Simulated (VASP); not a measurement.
# Mg2InPS2 (Imm2) in VASP: single point with PBE

Aim: the single point of Mg2InPS2 with PBE.

Everything below comes from runs of VASP 6.6.1. Logs are shortened: lines on timing, memory, paths and dates and some standing lists are left out, and cuts for length are marked.

### 1 The cell of the first run

Symmetry: Imm2, No. 44, orthorhombic system. The conventional cell has a = 4.033 Å, b = 4.033 Å, c = 17.110 Å, α = 90.00°, β = 90.00°, γ = 90.00°. Within 3.3 Å of In (site symmetry mm2) lie 2 S at 2.47 Å and 2 P at 2.47 Å. Mg (site symmetry mm2) has 2 P at 2.47 Å and 2 S at 2.47 Å within 3.3 Å. Within 3.3 Å of Mg (site symmetry mm2) lie 4 S at 2.47 Å. P (site symmetry mm2) has 2 Mg at 2.47 Å and 2 In at 2.47 Å within 3.3 Å. S (site symmetry mm2) has 4 Mg at 2.47 Å within 3.3 Å. S (site symmetry mm2) has 2 Mg at 2.47 Å and 2 In at 2.47 Å within 3.3 Å.

### 2 Single point, PBE

Input file INCAR:

```
SYSTEM = Mg2InPS2
  ALGO = Normal
  EDIFF = 1E-7
  ENCUT = 520
  GGA = PE
  ISIF = 2
  ISMEAR = 0
  LASPH = .True.
  LCHARG = .False.
  LREAL = .False.
  LWAVE = .False.
  NBANDS = 26
  NELM = 60
  PREC = Accurate
  SIGMA = 0.1
```

Input file KPOINTS:

```
k-points
0
Gamma
  6 6 6
  0 0 0
```

Input file POSCAR:

```
Mg2InPS2
1.0
    2.8516700000      2.8516700000      0.0000000000
   -2.8516700000      2.8516700000      0.0000000000
    2.8516700000      0.0000000000      8.5550000000
In Mg P S
1 2 1 2
Direct
    0.0000000000      0.0000000000      0.0000000000
    0.3333330000      0.6666670000      0.3333330000
    0.6666670000      0.3333330000      0.6666670000
    0.4166670000      0.0833330000      0.1666670000
    0.7500000000      0.7500000000      0.5000000000
    0.0833330000      0.4166670000      0.8333330000
```

Potentials or basis: VASP PAW PBE potentials, release 64 (In_d, Mg, P, S).

The run is started by

```sh
cat potpaw_PBE.64/In_d/POTCAR potpaw_PBE.64/Mg/POTCAR potpaw_PBE.64/P/POTCAR potpaw_PBE.64/S/POTCAR > POTCAR
mpirun -np 1 vasp_std > vasp.out
```

OUTCAR:

```text
SYSTEM = Mg2InPS2
   EDIFF = 1E-7
   ENCUT = 520
   GGA = PE
   ISIF = 2
   ISMEAR = 0
   LASPH = .True.
   LREAL = .False.
   NELM = 60
   PREC = Accurate

 ion  position               nearest neighbor table
   1  0.000  0.000  0.000-   6 2.47   4 2.47   4 2.47   6 2.47
   2  0.333  0.667  0.333-   4 2.47   5 2.47   4 2.47   5 2.47
   3  0.667  0.333  0.667-   6 2.47   5 2.47   6 2.47   5 2.47
   4  0.417  0.083  0.167-   2 2.47   1 2.47   2 2.47   1 2.47
   5  0.750  0.750  0.500-   2 2.47   3 2.47   2 2.47   3 2.47
   6  0.083  0.417  0.833-   3 2.47   1 2.47   3 2.47   1 2.47

  LATTYP: Found a body centered tetragonal cell.
 ALAT       =     4.0328703894
 C/A-ratio  =     4.2426357279

  Lattice vectors:

 A1 = (   2.8516700000,   0.0000000000,  -8.5550000000)
 A2 = (  -2.8516700000,   0.0000000000,  -8.5550000000)
 A3 = (   0.0000000000,   2.8516700000,   8.5550000000)

Analysis of symmetry for initial positions (statically):
=====================================================================
 Subroutine PRICEL returns:
 Original cell was already a primitive cell.

 Routine SETGRP: Setting up the symmetry group for a
 body centered tetragonal supercell.

 Subroutine GETGRP returns: Found  4 space group operations
 (whereof  4 operations were pure point group operations)
 out of a pool of 16 trial point group operations.

The static configuration has the point symmetry C_2v.

Analysis of symmetry for dynamics (positions and initial velocities):
=====================================================================
 Subroutine PRICEL returns:
 Original cell was already a primitive cell.

 Routine SETGRP: Setting up the symmetry group for a
 body centered tetragonal supercell.

 Subroutine GETGRP returns: Found  4 space group operations
 (whereof  4 operations were pure point group operations)
 out of a pool of 16 trial point group operations.

The dynamic configuration has the point symmetry C_2v.

 Subroutine INISYM returns: Found  4 space group operations
 (whereof  4 operations are pure point group operations),
 and found     1 'primitive' translations

----------------------------------------------------------------------------------------

                                     Primitive cell

  volume of cell :     139.1389

  direct lattice vectors                    reciprocal lattice vectors
     2.851670000  2.851670000  0.000000000     0.175335856  0.175335856 -0.058445354
    -2.851670000  2.851670000  0.000000000    -0.175335856  0.175335856  0.058445354
     2.851670000  0.000000000  8.555000000     0.000000000  0.000000000  0.116890707

  length of vectors
     4.032870389  4.032870389  9.017762848     0.254757108  0.254757108  0.116890707

  position of ions in fractional coordinates (direct lattice)
     0.000000000  0.000000000  0.000000000
     0.333333000  0.666667000  0.333333000
     0.666667000  0.333333000  0.666667000
     0.416667000  0.083333000  0.166667000
     0.750000000  0.750000000  0.500000000
     0.083333000  0.416667000  0.833333000

  ion indices of the primitive-cell ions
   primitive index   ion index
                 1           1
                 2           2
                 3           3
                 4           4
                 5           5
                 6           6

----------------------------------------------------------------------------------------

 KPOINTS: k-points

Automatic generation of k-mesh.
 Grid dimensions read from file:
 generate k-points for:    6    6    6

 Generating k-lattice:

  Cartesian coordinates                     Fractional coordinates (reciprocal lattice)
     0.029222643  0.029222643 -0.009740892     0.166666667  0.000000000  0.000000000
    -0.029222643  0.029222643  0.009740892     0.000000000  0.166666667  0.000000000
     0.000000000  0.000000000  0.019481785     0.000000000  0.000000000  0.166666667

  Length of vectors
     0.042459518  0.042459518  0.019481785

  Shift w.r.t. Gamma in fractional coordinates (k-lattice)
     0.000000000  0.000000000  0.000000000

 Subroutine IBZKPT returns following result:
 ===========================================

 Found     46 irreducible k-points:

 Following reciprocal coordinates:
            Coordinates               Weight
  0.000000  0.000000  0.000000      1.000000
  0.166667  0.000000  0.000000      4.000000
  0.000000 -0.166667  0.000000      4.000000
  0.333333  0.000000  0.000000      4.000000
  0.000000 -0.333333  0.000000      4.000000
  0.500000  0.000000  0.000000      2.000000
[... 16 lines left out ...]
  0.000000 -0.333333  0.166667      2.000000
  0.500000  0.000000  0.166667      4.000000
 [... further k-points ...]
   k-points           NKPTS =     46   k-points in BZ     NKDIM =     46   number of bands    NBANDS=     26
   number of dos      NEDOS =    301   number of ions     NIONS =      6
   total plane-waves  NPLWV =  63000
   dimension x,y,z NGX =    30 NGY =   30 NGZ =   70
   dimension x,y,z NGXF=    60 NGYF=   60 NGZF=  140
   ions per type =               1   2   1   2
   NGX,Y,Z   is equivalent  to a cutoff of  12.37, 12.37, 12.90 a.u.
   NGXF,Y,Z  is equivalent  to a cutoff of  24.73, 24.73, 25.81 a.u.
 SYSTEM =  Mg2InPS2
   PREC   = accura    normal or accurate (medium, high low for compatibility)
   ISTART =      0    job   : 0-new  1-cont  2-samecut
   ICHARG =      2    charge: 1-file 2-atom 10-const
   ISPIN  =      1    spin polarized calculation?
   LNONCOLLINEAR =      F non collinear calculations
   LSORBIT =      F    spin-orbit coupling
   LASPH  =      T    aspherical Exc in radial PAW
   ENCUT  =  520.0 eV  38.22 Ry    6.18 a.u.   7.50  7.50 16.77*2*pi/ulx,y,z
   NELM   =     60;   NELMIN=  2; NELMDL= -5     # of ELM steps
   EDIFF  = 0.1E-06   stopping-criterion for ELM
   LREAL  =      F    real-space projection
   EDIFFG = 0.1E-05   stopping-criterion for IOM
   NSW    =      0    number of steps for IOM
   IBRION =     -1    ionic relax: 0-MD 1-quasi-New 2-CG
   NFREE  =      0    steps in history (QN), initial steepest desc. (CG)
   ISIF   =      2    stress and relaxation
   ISYM   =      2    0-nonsym 1-usesym 2-fastsym
   POTIM  = 0.5000    time-step for ionic-motion
   TEBEG  =    0.0;   TEEND  =   0.0 temperature during run
   PSTRESS=    0.0 pullay stress
   NELECT =      34.0000    total number of electrons
   NUPDOWN=      -1.0000    fix difference up-down
   EMIN   =  10.00;   EMAX   =-10.00  energy-range for DOS
   EFERMI =   0.00;   METHOD = LEGACY
   ISMEAR =     0;   SIGMA  =   0.10  broadening in eV -4-tet -1-fermi 0-gaus
   EFERMI_NEDOS =   21; number of points for ismear=-14 and -15
   IALGO  =     38    algorithm
   IMIX   =      4    mixing-type and parameters
     AMIX     =   0.40;   BMIX     =  1.00
     AMIX_MAG =   1.60;   BMIX_MAG =  1.00
  volume/ion in A,a.u.               =      23.19       156.49
  Fermi-wavevector in a.u.,A,eV,Ry     =   1.023493  1.934122 14.252624  1.047538
  Thomas-Fermi vector in A             =   2.157230
   LORBIT       =      0    0 simple, 1 ext, 2 COOP (PROOUT), +10 PAW based schemes
   GGA     = PE    functional components
   LHFCALC =     F    Hartree Fock is set to
   AEXX    =    0.0000 exact exchange contribution
   IVDW    =     0    specifies the selected vdW correction
   LEPSILON=     F    determine dielectric tensor
   LRPA    =     F    only Hartree local field effects (RPA)
 non-spin polarized calculation
 Gauss-broadening in eV      SIGMA  =   0.10
  energy-cutoff  :      520.00
  volume of cell :      139.14
 maximum number of plane-waves:      3778
 NGX is ok and might be reduce to    30
   NGX = 15   NGY = 15   NGZ = 33

 number of electron      34.0000002 magnetization

 Free energy of the ion-electron system (eV)
  ---------------------------------------------------
  ext. energy  EPLUGINS =         0.00000000
  ---------------------------------------------------
  free energy    TOTEN  =       -24.45059192 eV

  energy without entropy =      -24.45059192  energy(sigma->0) =      -24.45059192

 E-fermi :   4.2529     XC(G=0):  -8.7730

 val. band max:        3.8195544065   @ k =   0.5000   0.0000   0.0000
 cond. band min:       4.7653095914   @ k =   0.0000   0.0000   0.0000
 fundamental gap:      0.9457551849
 Fermi energy:         4.2529249898

 k-point     1 :       0.0000    0.0000    0.0000
  band No.  band energies     occupation
      1     -11.0740      2.00000
      2     -10.7425      2.00000
      3     -10.6550      2.00000
      4     -10.6064      2.00000
      5     -10.5074      2.00000
      6      -9.6628      2.00000
[... 18 lines left out ...]
     25       9.4455      0.00000
     26      10.9662      0.00000

 k-point     2 :       0.1667    0.0000    0.0000
  band No.  band energies     occupation
      1     -11.0575      2.00000
      2     -10.7415      2.00000
      3     -10.6838      2.00000
      4     -10.5973      2.00000
      5     -10.5139      2.00000
      6      -9.5711      2.00000
[... 18 lines left out ...]
     25       9.7021      0.00000
     26      10.0560      0.00000

 k-point     3 :       0.0000   -0.1667    0.0000
  band No.  band energies     occupation
      1     -11.1055      2.00000
      2     -10.7502      2.00000
      3     -10.6537      2.00000
      4     -10.6005      2.00000
      5     -10.5146      2.00000
      6      -9.4836      2.00000
[... 572 lines left out ...]
 k-point    23 :       0.0000   -0.3333    0.1667
  band No.  band energies     occupation
      1     -11.1754      2.00000
      2     -10.7357      2.00000
      3     -10.6510      2.00000
      4     -10.5891      2.00000
      5     -10.5288      2.00000
      6      -9.0999      2.00000
[... 18 lines left out ...]
     25       9.6331      0.00000
     26      10.3428      0.00000

 k-point    24 :       0.5000    0.0000    0.1667
  band No.  band energies     occupation
      1     -11.0031      2.00000
      2     -10.7657      2.00000
      3     -10.7383      2.00000
      4     -10.5744      2.00000
      5     -10.5331      2.00000
      6      -9.2701      2.00000
[... 18 lines left out ...]
     25       9.6722      0.00000
     26       9.7335      0.00000

 [... further k-points ...]

------------------------ aborting loop because EDIFF is reached ----------------------------------------

  FORCE on cell =-STRESS in cart. coord.  units (eV):
  Direction    XX          YY          ZZ          XY          YZ          ZX
  --------------------------------------------------------------------------------------
  -------------------------------------------------------------------------------------
  Total        3.6245136      3.6245136      3.0186778     -0.9127649      0.0000000      0.0000000
  in kB       41.7360909     41.7360909     34.7599229    -10.5104415      0.0000000      0.0000000
  external PRESSURE =      39.4107016 kB  Pullay stress =       0.0000000 kB

 VOLUME and BASIS-vectors are now :
 -----------------------------------------------------------------------------
  energy-cutoff  :      520.00
  volume of cell :      139.14
      direct lattice vectors                 reciprocal lattice vectors
     2.851670000  2.851670000  0.000000000     0.175335856  0.175335856 -0.058445354
    -2.851670000  2.851670000  0.000000000    -0.175335856  0.175335856  0.058445354
     2.851670000  0.000000000  8.555000000     0.000000000  0.000000000  0.116890707

 POSITION                                       TOTAL-FORCE (eV/Angst)
 -----------------------------------------------------------------------------------
      0.00000      0.00000      0.00000         0.000000     -0.000000      1.319895
     -0.00000      2.85167      2.85166         0.000000     -0.000000     -0.018400
      2.85167      2.85167      5.70334         0.000000     -0.000000     -0.485989
      1.42584      1.42583      1.42584         0.000000      0.000000     -0.057956
      1.42583      4.27750      4.27750        -0.000000     -0.000000      0.552490
      1.42583      1.42583      7.12916        -0.000000     -0.000000     -1.310041
 -----------------------------------------------------------------------------------
    total drift:                                0.000926      0.000564     -0.000120

  FREE ENERGIE OF THE ION-ELECTRON SYSTEM (eV)
  ---------------------------------------------------
  free  energy   TOTEN  =       -24.4505919167 eV

  energy  without entropy=      -24.4505919167  energy(sigma->0) =      -24.45059192
```

Wall time 4.9 min (1 thread of AMD EPYC 7R43 (Zen 3), shared host); peak memory 0.29 GiB.

Results:

| Item | Value |
| --- | --- |
| Free energy | -24.4506 eV |
| Pressure | 3.9 GPa |
| Largest force | 1.320 eV/Å |
| Band gap on the k mesh | 0.95 eV, indirect (least direct gap 1.22 eV) |

Forces on the atoms (eV/Å):
```
In   0.000  0.000  1.320
Mg   0.000  0.000 -0.018
Mg   0.000  0.000 -0.486
P    0.000  0.000 -0.058
S    0.000  0.000  0.552
S    0.000  0.000 -1.310
```

Stress tensor (GPa, compression positive):
```
 4.17 -1.05  0.00
-1.05  4.17  0.00
 0.00  0.00  3.48
```

Caveat: spin-orbit coupling is left out, which moves the levels of the heavy elements; forces of over 1 eV/Å act on the atoms, so gaps and moduli don't describe the material at rest.
